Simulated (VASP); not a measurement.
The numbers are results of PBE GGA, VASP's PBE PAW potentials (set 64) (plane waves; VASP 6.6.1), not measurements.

VASP input:

File KPOINTS:
```
Automatic mesh
0
Gamma
12 12 12
0 0 0
```

POSCAR:
```
Rb
1
   -2.1502609123     2.1502609123     2.1502609123
    2.1502609123    -2.1502609123     2.1502609123
    2.1502609123     2.1502609123    -2.1502609123
Rb
1
Direct
  0.0000000000   0.0000000000   0.0000000000
```

**INCAR**
```
# general
SYSTEM   =  Rb
PREC     =  Accurate
ENCUT    =  500
LREAL    =  .FALSE.   # projection in real space or not
LASPH    =  .TRUE.   # aspherical one-centre terms

# electronic loop
EDIFF    =  1E-6   # SCF stop (eV)
NELM     =  100
ALGO     =  Normal
LMAXMIX  =  4

# smearing
ISMEAR   =  1
SIGMA    =  0.1

# functional
GGA      =  PE   # PBE

# ions
IBRION   =  2   # conjugate gradients
NSW      =  40   # most ionic steps
ISIF     =  3   # ions, shape and volume
EDIFFG   =  -0.02   # ionic stop
PSTRESS  =  100

# output
LWAVE    =  .FALSE.
LCHARG   =  .FALSE.
```

POTCAR, in this order: Rb_sv (PBE.64 set). Program: vasp_std.

Output of the run:

OSZICAR:
```
       N       E                     dE             d eps       ncg     rms          rms(c)
DAV:   1     0.334501373191E+02    0.33450E+02   -0.41623E+03  1160   0.908E+02
DAV:   2     0.867137946178E+00   -0.32583E+02   -0.32102E+02  1432   0.138E+02
DAV:   3    -0.793175034310E-01   -0.94646E+00   -0.93332E+00  1616   0.265E+01
DAV:   4    -0.957721695925E-01   -0.16455E-01   -0.16351E-01  1784   0.229E+00
DAV:   5    -0.959851895873E-01   -0.21302E-03   -0.21303E-03  1584   0.138E-01    0.313E+00
DAV:   6    -0.861288590319E-01    0.98563E-02   -0.19420E-02  1456   0.984E-01    0.201E+00
DAV:   7    -0.861405099130E-01   -0.11651E-04   -0.28381E-02  1568   0.123E+00    0.321E-01
DAV:   8    -0.860783275355E-01    0.62182E-04   -0.24418E-03  1464   0.434E-01    0.257E-02
DAV:   9    -0.860751589238E-01    0.31686E-05   -0.59413E-05  1784   0.608E-02    0.181E-02
DAV:  10    -0.860757339013E-01   -0.57498E-06   -0.40862E-06  1520   0.172E-02
   1 F= 0.23960449E+01 E0= 0.23962883E+01  d E =0.239604E+01
       N       E                     dE             d eps       ncg     rms          rms(c)
DAV:   1    -0.655706102511E-01    0.20505E-01   -0.16874E-01  1208   0.314E+00    0.399E-01
DAV:   2    -0.600166626521E-01    0.55539E-02   -0.13651E-02  1296   0.107E+00    0.194E-01
DAV:   3    -0.585319743336E-01    0.14847E-02   -0.85303E-03  1736   0.596E-01    0.458E-02
DAV:   4    -0.585748388355E-01   -0.42865E-04   -0.11895E-04  1248   0.114E-01    0.242E-02
DAV:   5    -0.586258704465E-01   -0.51032E-04   -0.61787E-05  1624   0.788E-02    0.153E-02
DAV:   6    -0.586222317004E-01    0.36387E-05   -0.11366E-05  1832   0.363E-02    0.828E-03
DAV:   7    -0.586249959083E-01   -0.27642E-05   -0.12045E-05  1680   0.365E-02    0.476E-04
DAV:   8    -0.586250186357E-01   -0.22727E-07   -0.33441E-08   696   0.171E-03
   2 F= 0.23955656E+01 E0= 0.23958337E+01  d E =-.479360E-03
```

OUTCAR:
```
------------------------ aborting loop because EDIFF is reached ----------------------------------------
  FORCE on cell =-STRESS in cart. coord.  units (eV):
  Direction    XX          YY          ZZ          XY          YZ          ZX
  --------------------------------------------------------------------------------------
  Total        2.4503733      2.4503733      2.4503733      0.0000000      0.0000000      0.0000000
  in kB       99.8444577     99.8444577     99.8444577      0.0000000      0.0000000      0.0000000
  external PRESSURE =      -0.1555423 kB  Pullay stress =     100.0000000 kB
  volume of cell :       39.32
      direct lattice vectors                 reciprocal lattice vectors
    -2.142165196  2.142165196  2.142165196     0.000000000  0.233408703  0.233408703
     2.142165196 -2.142165196  2.142165196     0.233408703  0.000000000  0.233408703
     2.142165196  2.142165196 -2.142165196     0.233408703  0.233408703  0.000000000
 POSITION                                       TOTAL-FORCE (eV/Angst)
 -----------------------------------------------------------------------------------
      0.00000     -0.00000      0.00000         0.000000     -0.000000      0.000000
 -----------------------------------------------------------------------------------
    total drift:                               -0.000000     -0.000000     -0.000000
  FREE ENERGIE OF THE ION-ELECTRON SYSTEM (eV)
  ---------------------------------------------------
  free  energy   TOTEN  =        -0.0586250186 eV

  energy  without entropy=       -0.0578205588  energy(sigma->0) =       -0.05835687
  enthalpy is  TOTEN    =         2.3955655685 eV   P V=        2.4541905872

 reached required accuracy - stopping structural energy minimisation
```
(Selected blocks of OUTCAR.)

### CONTCAR
```
Rb
   1.00000000000000
    -2.1421651962363102    2.1421651962363102    2.1421651962363102
     2.1421651962363102   -2.1421651962363102    2.1421651962363102
     2.1421651962363102    2.1421651962363102   -2.1421651962363102
  Rb
     1
Direct
     0.0000000000000000    0.0000000000000000    0.0000000000000000
```

The compound is Rb in the bcc structure. This run relaxes it under an external pressure of 10 GPa. Symmetry was kept, so distortions that lower it aren't found.
